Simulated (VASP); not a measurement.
Level of theory: PBEsol GGA, VASP's PBE PAW potentials (set 64) (plane waves; VASP).

The input files of a VASP run:

INCAR:
```
SYSTEM = SrTe
PREC = Accurate
ENCUT = 500
EDIFF = 1E-6
NELM = 100
ALGO = Normal
LREAL = .FALSE.
LASPH = .TRUE.
ISMEAR = 1
SIGMA = 0.1
GGA = PS
LMAXMIX = 4
LWAVE = .FALSE.
LCHARG = .FALSE.
IBRION = 2
ISIF = 3
NSW = 40
EDIFFG = -0.02
PSTRESS = 200
```

File POSCAR:
```
SrTe
1.0
  3.6587190127   0.0000000000   0.0000000000
  0.0000000000   3.6587190127   0.0000000000
  0.0000000000   0.0000000000   3.6587190127
Sr Te
1 1
Cart
  0.0000000000   0.0000000000   0.0000000000
  1.8293595064   1.8293595064   1.8293595064
```

File KPOINTS:
```
K-points
0
gamma
  10 10 10
0 0 0
```

POTCAR, in this order: Sr_sv Te (PBE.64 set). Program: vasp_std.

Unless said otherwise, spin-orbit coupling is left out, though it shifts the bands of the heavy elements here.

### Question
What does the run give for the energy per atom (σ→0) and band gap (on the k-mesh)?

### Answer

```yaml
energy per atom (σ→0): -3.813 eV/atom
band gap (on the k-mesh): none (metal, semimetal or under 0.01 eV)
```

**OSZICAR**
```
...
DAV:   6    -0.764320278995E+01    0.77373E-01   -0.91238E-02  1660   0.215E+00    0.151E+01
DAV:   7    -0.762706225086E+01    0.16141E-01   -0.12135E-01  1976   0.277E+00    0.526E-01
DAV:   8    -0.762504920293E+01    0.20130E-02   -0.12558E-02  1656   0.734E-01    0.214E-01
DAV:   9    -0.762518434234E+01   -0.13514E-03   -0.65059E-04  1716   0.178E-01    0.819E-02
DAV:  10    -0.762518163845E+01    0.27039E-05   -0.45106E-05  1660   0.431E-02    0.286E-02
DAV:  11    -0.762518637611E+01   -0.47377E-05   -0.42654E-06  1656   0.183E-02    0.139E-02
DAV:  12    -0.762518618790E+01    0.18822E-06   -0.16578E-07  1088   0.359E-03
   1 F= -.15114515E+01 E0= -.15114328E+01  d E =-.151145E+01
```

With PSTRESS set, F and E0 in the last line of OSZICAR include the pressure–volume term; the energy per atom above leaves it out.

The structure was generated: SrTe was put into the CsCl type (Pm-3m), which need not be its known phase. It was relaxed first under an external pressure of 20 GPa.
